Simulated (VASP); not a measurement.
Here is the system:

```xyz
4
Lattice="1.6400 -2.8406 0.0000 1.6400 2.8406 0.0000 0.0000 0.0000 5.2949" Properties=species:S:1:pos:R:3 pbc="T T T"
Zn     1.6400    -0.9469     2.6544
Zn     1.6400     0.9469     0.0069
O      1.6400    -0.9469     4.6632
O      1.6400     0.9469     2.0158
```

Level of theory: PW91 GGA, VASP's PBE PAW potentials (set 64) (plane waves; VASP 6.6.1). Settings: 520 eV cut-off, 9×9×5 Γ-centred mesh, tetrahedra with Blöchl corrections, potentials Zn O.

The cores are frozen, which limits the accuracy of field gradients.

Q: Give the principal components of the electric field gradient (V/Å²) and the asymmetry η at each nucleus.

A: 
| atom | Vxx | Vyy | Vzz | η |
|---|---|---|---|---|
| Zn1 | -2.5 | -2.5 | 4.9 | 0.00 |
| Zn2 | -2.5 | -2.5 | 4.9 | 0.00 |
| O3 | 0.6 | 0.6 | -1.2 | 0.01 |
| O4 | 0.6 | 0.6 | -1.2 | 0.01 |

The compound is ZnO in the wurtzite structure. It was relaxed first. Each atom lies on a threefold axis, so η is zero by symmetry; the 0.01 at oxygen is numerical noise.
